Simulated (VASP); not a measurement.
OSZICAR of a VASP run on KCl (rock salt):

OSZICAR:
```
       N       E                     dE             d eps       ncg     rms          rms(c)
DAV:   1     0.104592063602E+03    0.10459E+03   -0.69367E+03   480   0.113E+03
DAV:   2    -0.136109462589E+00   -0.10473E+03   -0.97358E+02   644   0.271E+02
DAV:   3    -0.688898405720E+01   -0.67529E+01   -0.67071E+01   608   0.627E+01
DAV:   4    -0.711401807166E+01   -0.22503E+00   -0.22479E+00   872   0.105E+01
DAV:   5    -0.711492632721E+01   -0.90826E-03   -0.90823E-03   616   0.670E-01    0.315E+00
DAV:   6    -0.681278503779E+01    0.30214E+00   -0.56794E-01   592   0.405E+00    0.259E+00
DAV:   7    -0.679622467797E+01    0.16560E-01   -0.13658E-01   604   0.222E+00    0.151E+00
DAV:   8    -0.680920146151E+01   -0.12977E-01   -0.21391E-02   668   0.124E+00    0.184E-01
DAV:   9    -0.681010655486E+01   -0.90509E-03   -0.14170E-03   640   0.256E-01    0.106E-01
DAV:  10    -0.681081169568E+01   -0.70514E-03   -0.68822E-04   544   0.211E-01    0.118E-02
DAV:  11    -0.681082459718E+01   -0.12902E-04   -0.19528E-05   672   0.334E-02    0.637E-03
DAV:  12    -0.681082831904E+01   -0.37219E-05   -0.57154E-06   592   0.182E-02    0.297E-03
DAV:  13    -0.681082840798E+01   -0.88937E-07   -0.61085E-07   492   0.653E-03
   1 F= -.47809429E+01 E0= -.47809429E+01  d E =-.478094E+01
       N       E                     dE             d eps       ncg     rms          rms(c)
DAV:   1    -0.919545193370E+01   -0.23846E+01   -0.55890E+01   596   0.766E+01    0.113E+01
DAV:   2    -0.711064589522E+01    0.20848E+01   -0.45444E+00   504   0.203E+01    0.385E+00
DAV:   3    -0.670845102045E+01    0.40219E+00   -0.12756E+00   800   0.975E+00    0.232E+00
DAV:   4    -0.671349840488E+01   -0.50474E-02   -0.93072E-02   908   0.172E+00    0.128E+00
DAV:   5    -0.672165996156E+01   -0.81616E-02   -0.14198E-02   840   0.533E-01    0.377E-01
DAV:   6    -0.672324048074E+01   -0.15805E-02   -0.16754E-03   868   0.248E-01    0.811E-02
DAV:   7    -0.672330027725E+01   -0.59797E-04   -0.67723E-05   580   0.928E-02    0.295E-02
DAV:   8    -0.672329124502E+01    0.90322E-05   -0.14369E-05   888   0.352E-02    0.618E-03
DAV:   9    -0.672329125835E+01   -0.13325E-07   -0.65618E-07   456   0.661E-03
   2 F= -.49778920E+01 E0= -.49778920E+01  d E =-.196949E+00
       N       E                     dE             d eps       ncg     rms          rms(c)
DAV:   1    -0.680724225063E+01   -0.83951E-01   -0.31650E+00   588   0.183E+01    0.238E+00
DAV:   2    -0.669444249673E+01    0.11280E+00   -0.26710E-01   556   0.490E+00    0.910E-01
DAV:   3    -0.666914233405E+01    0.25300E-01   -0.84457E-02   832   0.251E+00    0.648E-01
DAV:   4    -0.666975151923E+01   -0.60919E-03   -0.24752E-03   876   0.324E-01    0.335E-01
DAV:   5    -0.667027083767E+01   -0.51932E-03   -0.19767E-03   788   0.229E-01    0.571E-02
DAV:   6    -0.667026858941E+01    0.22483E-05   -0.71497E-05   588   0.950E-02    0.237E-02
DAV:   7    -0.667028406489E+01   -0.15475E-04   -0.13429E-05   752   0.317E-02    0.125E-02
DAV:   8    -0.667028126038E+01    0.28045E-05   -0.32165E-06   676   0.159E-02    0.179E-03
DAV:   9    -0.667028101837E+01    0.24201E-06   -0.26109E-07   368   0.439E-03
   3 F= -.49878685E+01 E0= -.49878685E+01  d E =-.206926E+00
       N       E                     dE             d eps       ncg     rms          rms(c)
DAV:   1    -0.666533084911E+01    0.49504E-02   -0.34806E-02   568   0.193E+00    0.252E-01
DAV:   2    -0.666409939036E+01    0.12315E-02   -0.29501E-03   584   0.513E-01    0.973E-02
DAV:   3    -0.666381471687E+01    0.28467E-03   -0.90239E-04   820   0.261E-01    0.739E-02
DAV:   4    -0.666382730603E+01   -0.12589E-04   -0.32435E-05   876   0.349E-02    0.357E-02
DAV:   5    -0.666383834035E+01   -0.11034E-04   -0.26826E-05   796   0.284E-02    0.575E-03
DAV:   6    -0.666383792899E+01    0.41137E-06   -0.80271E-07   404   0.103E-02
   4 F= -.49879364E+01 E0= -.49879364E+01  d E =-.206993E+00
```

**Question.** Which electronic solver shows in the log?

**Answer.** It is blocked Davidson (ALGO = Normal, or the opening steps of other solvers). The INCAR had ALGO = Normal.

**Question.** Can the final energy be trusted as converged?

**Answer.** The run converged. It stopped with EDIFF = 1E-6, NELM = 100, NSW = 40 and EDIFFG = -0.02 after 4 ionic steps (PBE GGA, plane waves, VASP's PBE PAW potentials (set 64)). Energy and stress use the plane-wave basis of the starting cell.

The compound is KCl in the rock salt structure. This run relaxes it under an external pressure of 5 GPa, so F and E0 in the log's summary lines are enthalpies: they include the pressure–volume term, which the DAV lines lack. At this pressure real KCl takes the CsCl structure, so the rock salt phase here is not the stable one. Symmetry was kept, so distortions that lower it aren't found.
